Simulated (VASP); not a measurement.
The cell holds one ZrSe2 (1T layered) monolayer, with vacuum along c. Ionisation potential and electron affinity count from the cell's own band edges, surface states included. HSE06 is taken at the same geometry.

Given:

```yaml
crystal:
  lattice:
    - [3.79970, 0.00000, 0.00000]
    - [-1.89985, 3.29064, 0.00000]
    - [0.00000, 0.00000, 21.07990]
  atoms:
    - { symbol: Se, position: [0.66667, 0.33333, 0.42477] }
    - { symbol: Se, position: [0.33333, 0.66667, 0.57523] }
    - { symbol: Zr, position: [0.00000, 0.00000, 0.50000] }
```

These are PBE GGA, VASP's PBE PAW potentials (set 64) (plane waves; VASP) values and carry that method's errors. Settings: 400 eV cut-off, 12×12×1 Γ-centred mesh, Gaussian smearing of 0.050 eV, potentials Se Zr_sv.

Problem. Predict its energy to cut it from the bulk, per area, ionisation potential, electron affinity, ionisation potential (HSE06), electron affinity (HSE06), band gap (on the k-mesh), HSE06 gap on the mesh.

Solution. 
- energy to cut it from the bulk, per area: 0.5 meV/Å² (close to zero because plain PBE lacks the dispersion forces that hold the layers together; the real binding is far stronger)
- ionisation potential: 5.62 eV
- electron affinity: 5.13 eV
- ionisation potential (HSE06): 6.17 eV
- electron affinity (HSE06): 4.92 eV
- band gap (on the k-mesh): 0.49 eV
- HSE06 gap on the mesh: 1.25 eV

The cell is a sheet with vacuum, built from ZrSe2 (1T layered).
